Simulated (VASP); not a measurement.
# InSbO2 (P4/mmm) in VASP: relaxation of cell and atoms with PBE

Aim: the relaxation of cell and atoms of InSbO2 with PBE.

Program: VASP 6.6.1. These are calculated values, not measurements. Logs are shortened: lines on timing, memory, paths and dates and some standing lists are left out, and cuts for length are marked.

## (1) The structure

The structure is tetragonal, space group P4/mmm (No. 123). The conventional cell has a = 4.143 Å, b = 4.143 Å, c = 3.931 Å, α = 90.00°, β = 90.00°, γ = 90.00°. Around In (site symmetry 4/mmm) lie 8 O at 2.86 Å and 4 Sb at 2.93 Å. Sb (site symmetry 4/mmm) has 8 O at 2.86 Å and 4 In at 2.93 Å as nearest neighbours. O (site symmetry mmm) has 4 In at 2.86 Å and 4 Sb at 2.86 Å and 4 O at 2.93 Å as nearest neighbours.

The cell was built by a generator and needn't be a form met in nature.

## (2) Relaxation of cell and atoms, PBE

INCAR reads:

```
SYSTEM = InSbO2
  ALGO = Fast
  EDIFF = 1E-4
  EDIFFG = -0.08
  ENCUT = 520
  GGA = PE
  IBRION = 2
  ISIF = 3
  ISMEAR = 0
  LASPH = .True.
  LCHARG = .False.
  LREAL = .False.
  LWAVE = .False.
  NELM = 60
  NSW = 24
  PREC = Normal
  SIGMA = 0.15
```

KPOINTS reads:

```
k-points
0
Gamma
  4 4 4
  0 0 0
```

POSCAR reads:

```
InSbO2
1.0
    4.1428128400      0.0000000000      0.0000000000
    0.0000000000      4.1428128400      0.0000000000
    0.0000000000      0.0000000000      3.9306873200
In Sb O
1 1 2
Direct
    0.0000000000      0.0000000000      0.0000000000
    0.5000000000      0.5000000000      0.0000000000
    0.0000000000      0.5000000000      0.5000000000
    0.5000000000      0.0000000000      0.5000000000
```

Potentials or basis: VASP PAW PBE potentials, release 64 (In_d, Sb, O).

The run is started by

```
$ cat potpaw_PBE.64/In_d/POTCAR potpaw_PBE.64/Sb/POTCAR potpaw_PBE.64/O/POTCAR > POTCAR
$ mpirun -np 1 vasp_std > vasp.out
```

OUTCAR:

```text
SYSTEM = InSbO2
   EDIFF = 1E-4
   EDIFFG = -0.08
   ENCUT = 520
   GGA = PE
   IBRION = 2
   ISIF = 3
   ISMEAR = 0
   LASPH = .True.
   LREAL = .False.
   NELM = 60
   NSW = 24
   PREC = Normal

 ion  position               nearest neighbor table
   1  0.000  0.000  0.000-   3 2.86   4 2.86   3 2.86   4 2.86   3 2.86   3 2.86   4 2.86   4 2.86
                             2 2.93   2 2.93   2 2.93   2 2.93
   2  0.500  0.500  0.000-   3 2.86   4 2.86   3 2.86   4 2.86   4 2.86   4 2.86   3 2.86   3 2.86
                             1 2.93   1 2.93   1 2.93   1 2.93
   3  0.000  0.500  0.500-   1 2.86   2 2.86   1 2.86   2 2.86   1 2.86   1 2.86   2 2.86   2 2.86

   4  0.500  0.000  0.500-   1 2.86   2 2.86   1 2.86   2 2.86   2 2.86   2 2.86   1 2.86   1 2.86

  LATTYP: Found a simple tetragonal cell.
 ALAT       =     4.1428128400
 C/A-ratio  =     0.9487967407

  Lattice vectors:

 A1 = (   4.1428128400,   0.0000000000,   0.0000000000)
 A2 = (   0.0000000000,   4.1428128400,   0.0000000000)
 A3 = (   0.0000000000,   0.0000000000,   3.9306873200)

Analysis of symmetry for initial positions (statically):
=====================================================================
 Subroutine PRICEL returns:
 Original cell was already a primitive cell.

 Routine SETGRP: Setting up the symmetry group for a
 simple tetragonal supercell.

 Subroutine GETGRP returns: Found 16 space group operations
 (whereof 16 operations were pure point group operations)
 out of a pool of 16 trial point group operations.

The static configuration has the point symmetry D_4h.

Analysis of symmetry for dynamics (positions and initial velocities):
=====================================================================
 Subroutine PRICEL returns:
 Original cell was already a primitive cell.

 Routine SETGRP: Setting up the symmetry group for a
 simple tetragonal supercell.

 Subroutine GETGRP returns: Found 16 space group operations
 (whereof 16 operations were pure point group operations)
 out of a pool of 16 trial point group operations.

The dynamic configuration has the point symmetry D_4h.

 Subroutine INISYM returns: Found 16 space group operations
 (whereof 16 operations are pure point group operations),
 and found     1 'primitive' translations

----------------------------------------------------------------------------------------

                                     Primitive cell

  volume of cell :      67.4620

  direct lattice vectors                    reciprocal lattice vectors
     4.142812840  0.000000000  0.000000000     0.241381892  0.000000000  0.000000000
     0.000000000  4.142812840  0.000000000     0.000000000  0.241381892  0.000000000
     0.000000000  0.000000000  3.930687320     0.000000000  0.000000000  0.254408433

  length of vectors
     4.142812840  4.142812840  3.930687320     0.241381892  0.241381892  0.254408433

  position of ions in fractional coordinates (direct lattice)
     0.000000000  0.000000000  0.000000000
     0.500000000  0.500000000  0.000000000
     0.000000000  0.500000000  0.500000000
     0.500000000  0.000000000  0.500000000

  ion indices of the primitive-cell ions
   primitive index   ion index
                 1           1
                 2           2
                 3           3
                 4           4

----------------------------------------------------------------------------------------

 KPOINTS: k-points

Automatic generation of k-mesh.
 Grid dimensions read from file:
 generate k-points for:    4    4    4

 Generating k-lattice:

  Cartesian coordinates                     Fractional coordinates (reciprocal lattice)
     0.060345473  0.000000000  0.000000000     0.250000000  0.000000000  0.000000000
     0.000000000  0.060345473  0.000000000     0.000000000  0.250000000  0.000000000
     0.000000000  0.000000000  0.063602108     0.000000000  0.000000000  0.250000000

  Length of vectors
     0.060345473  0.060345473  0.063602108

  Shift w.r.t. Gamma in fractional coordinates (k-lattice)
     0.000000000  0.000000000  0.000000000

 Subroutine IBZKPT returns following result:
 ===========================================

 Found     18 irreducible k-points:

 Following reciprocal coordinates:
            Coordinates               Weight
  0.000000  0.000000  0.000000      1.000000
  0.250000  0.000000  0.000000      4.000000
  0.500000  0.000000  0.000000      2.000000
  0.250000  0.250000  0.000000      4.000000
  0.500000  0.250000  0.000000      4.000000
  0.500000  0.500000  0.000000      1.000000
[... 10 lines left out ...]
  0.500000  0.250000  0.500000      4.000000
  0.500000  0.500000  0.500000      1.000000
   k-points           NKPTS =     18   k-points in BZ     NKDIM =     18   number of bands    NBANDS=     19
   number of dos      NEDOS =    301   number of ions     NIONS =      4
   total plane-waves  NPLWV =  13824
   dimension x,y,z NGX =    24 NGY =   24 NGZ =   24
   dimension x,y,z NGXF=    48 NGYF=   48 NGZF=   48
   ions per type =               1   1   2
   NGX,Y,Z   is equivalent  to a cutoff of   9.63,  9.63, 10.15 a.u.
   NGXF,Y,Z  is equivalent  to a cutoff of  19.26, 19.26, 20.30 a.u.
 SYSTEM =  InSbO2
   PREC   = normal    normal or accurate (medium, high low for compatibility)
   ISTART =      0    job   : 0-new  1-cont  2-samecut
   ICHARG =      2    charge: 1-file 2-atom 10-const
   ISPIN  =      1    spin polarized calculation?
   LNONCOLLINEAR =      F non collinear calculations
   LSORBIT =      F    spin-orbit coupling
   LASPH  =      T    aspherical Exc in radial PAW
   ENCUT  =  520.0 eV  38.22 Ry    6.18 a.u.   7.70  7.70  7.31*2*pi/ulx,y,z
   NELM   =     60;   NELMIN=  2; NELMDL= -5     # of ELM steps
   EDIFF  = 0.1E-03   stopping-criterion for ELM
   LREAL  =      F    real-space projection
   EDIFFG = -.8E-01   stopping-criterion for IOM
   NSW    =     24    number of steps for IOM
   IBRION =      2    ionic relax: 0-MD 1-quasi-New 2-CG
   NFREE  =      1    steps in history (QN), initial steepest desc. (CG)
   ISIF   =      3    stress and relaxation
   ISYM   =      2    0-nonsym 1-usesym 2-fastsym
   POTIM  = 0.5000    time-step for ionic-motion
   TEBEG  =    0.0;   TEEND  =   0.0 temperature during run
   PSTRESS=    0.0 pullay stress
   NELECT =      30.0000    total number of electrons
   NUPDOWN=      -1.0000    fix difference up-down
   EMIN   =  10.00;   EMAX   =-10.00  energy-range for DOS
   EFERMI =   0.00;   METHOD = LEGACY
   ISMEAR =     0;   SIGMA  =   0.15  broadening in eV -4-tet -1-fermi 0-gaus
   EFERMI_NEDOS =   21; number of points for ismear=-14 and -15
   IALGO  =     68    algorithm
   IMIX   =      4    mixing-type and parameters
     AMIX     =   0.40;   BMIX     =  1.00
     AMIX_MAG =   1.60;   BMIX_MAG =  1.00
  volume/ion in A,a.u.               =      16.87       113.81
  Fermi-wavevector in a.u.,A,eV,Ry     =   1.249575  2.361354 21.244638  1.561437
  Thomas-Fermi vector in A             =   2.383609
   LORBIT       =      0    0 simple, 1 ext, 2 COOP (PROOUT), +10 PAW based schemes
   GGA     = PE    functional components
   LHFCALC =     F    Hartree Fock is set to
   AEXX    =    0.0000 exact exchange contribution
   IVDW    =     0    specifies the selected vdW correction
   LEPSILON=     F    determine dielectric tensor
   LRPA    =     F    only Hartree local field effects (RPA)
 conjugate gradient relaxation of ions
 non-spin polarized calculation
 RMM-DIIS sequential band-by-band and
 Gauss-broadening in eV      SIGMA  =   0.15
  energy-cutoff  :      520.00
  volume of cell :       67.46
 maximum number of plane-waves:      1831
   NGX = 15   NGY = 15   NGZ = 15

--------------------------------------- Ionic step        1  -------------------------------------------

 number of electron      30.0000038 magnetization

 Free energy of the ion-electron system (eV)
  ---------------------------------------------------
  ext. energy  EPLUGINS =         0.00000000
  ---------------------------------------------------
  free energy    TOTEN  =       -16.27845195 eV

  energy without entropy =      -16.25851284  energy(sigma->0) =      -16.26848240

------------------------ aborting loop because EDIFF is reached ----------------------------------------

  FORCE on cell =-STRESS in cart. coord.  units (eV):
  Direction    XX          YY          ZZ          XY          YZ          ZX
  --------------------------------------------------------------------------------------
  -------------------------------------------------------------------------------------
  Total        1.7542441      1.7542441    -13.1053995      0.0000000     -0.0000000      0.0000000
  in kB       41.6621304     41.6621304   -311.2445262      0.0000000     -0.0000000      0.0000000
  external PRESSURE =     -75.9734218 kB  Pullay stress =       0.0000000 kB
[... 213 lines left out ...]
  energy  without entropy=      -17.7640506000  energy(sigma->0) =      -17.77532293

--------------------------------------- Ionic step        7  -------------------------------------------

 number of electron      29.9999979 magnetization

 Free energy of the ion-electron system (eV)
  ---------------------------------------------------
  ext. energy  EPLUGINS =         0.00000000
  ---------------------------------------------------
  free energy    TOTEN  =       -17.79450150 eV

  energy without entropy =      -17.77343764  energy(sigma->0) =      -17.78396957

 E-fermi :   8.4918     XC(G=0): -11.2773

 val. band max:        8.4887993721   @ k =   0.5000   0.2500   0.2500
 cond. band min:       8.5119134131   @ k =   0.5000   0.0000   0.2500
 fundamental gap:      0.0231140410
 Fermi energy:         8.4917980356

 k-point     1 :       0.0000    0.0000    0.0000
  band No.  band energies     occupation
      1     -10.1468      2.00000
      2      -9.0669      2.00000
      3      -6.1715      2.00000
      4      -5.9504      2.00000
      5      -5.7488      2.00000
      6      -5.7488      2.00000
[... 11 lines left out ...]
     18      14.0472      0.00000
     19      16.4422      0.00000
[... 403 lines left out ...]
  FREE ENERGIE OF THE ION-ELECTRON SYSTEM (eV)
  ---------------------------------------------------
  free  energy   TOTEN  =       -17.7945015033 eV

  energy  without entropy=      -17.7734376361  energy(sigma->0) =      -17.78396957

 reached required accuracy - stopping structural energy minimisation
```

It took 57 s on 1 thread of AMD EPYC 7R13 (Zen 3), shared host; peak memory 0.13 GiB.

What came out:

```yaml
Free_energy: -17.7945 eV
Relaxed_volume: 14.85 Å³/atom
Relaxed_cell: a = 4.335 Å, b = 4.335 Å, c = 3.160 Å, α = 90.00°, β = 90.00°, γ = 90.00°
Space_group_after_relaxing_to_0.05_Å: P4/mmm (No. 123)
Energy_gained_by_relaxing: 379.0 meV/atom
Ionic_steps: 7
Pressure_after_relaxing: 0.0 GPa
Band_gap_on_the_k_mesh: none (metal or under the smearing width)
```

Stress tensor (GPa, compression positive):
```
 0.16  0.00  0.00
 0.00  0.16  0.00
 0.00  0.00 -0.40
```

The path:
| step | energy change (eV) | largest force (eV/Å) | pressure (GPa) | volume (Å³) |
| --- | --- | --- | --- | --- |
| 1 | 0.0000 | 0.0000 | -7.60 | 67.46 |
| 2 | -1.4176 | 0.0000 | 0.87 | 59.23 |
| 3 | -1.4586 | 0.0000 | 2.24 | 58.20 |
| 4 | -1.4499 | 0.0000 | 6.61 | 56.11 |
| 5 | -1.4747 | 0.0000 | 4.76 | 57.19 |
| 6 | -1.5081 | 0.0000 | -2.09 | 60.47 |
| 7 | -1.5160 | 0.0000 | -0.02 | 59.40 |

Final structure:
```xyz
4
Lattice="4.3353 0.0000 0.0000 0.0000 4.3353 0.0000 0.0000 0.0000 3.1604" Properties=species:S:1:pos:R:3 pbc="T T T"
In    0.0000    0.0000    3.1604
Sb    2.1677    2.1677    3.1604
O     0.0000    2.1677    1.5802
O     2.1677    0.0000    1.5802
```

Levels at points of the mesh, in eV from the Fermi level:
```tsv
k point	band 11	band 12	band 13	band 14	band 15	band 16	band 17	band 18	band 19
(0.00, 0.00, 0.00)	-3.35	-3.31	-2.86	-2.86	-2.28	2.49	2.49	5.56	7.95
(0.50, 0.00, 0.00)	-4.03	-2.64	-2.59	-1.72	-0.63	2.05	2.87	3.51	4.81
(0.50, 0.50, 0.00)	-2.40	-2.39	-1.95	-1.88	-1.88	-1.02	1.35	3.96	8.87
(0.00, 0.00, 0.50)	-3.72	-2.63	-2.39	-2.16	-2.16	-0.99	-0.99	1.48	1.54
(0.50, 0.00, 0.50)	-3.96	-3.40	-2.87	-2.76	-0.07	0.39	0.66	3.48	3.52
(0.50, 0.50, 0.50)	-6.12	-5.22	-2.46	-2.23	-1.94	2.02	2.51	2.51	4.97
```

Caveat: the k mesh is coarse (spacing up to 0.40 Å⁻¹), so the values aren't converged; the relaxation stopped at a loose force limit of 0.08 eV/Å, so its end isn't a converged minimum. The run has no spin-orbit coupling, so splittings on Sb are missing.
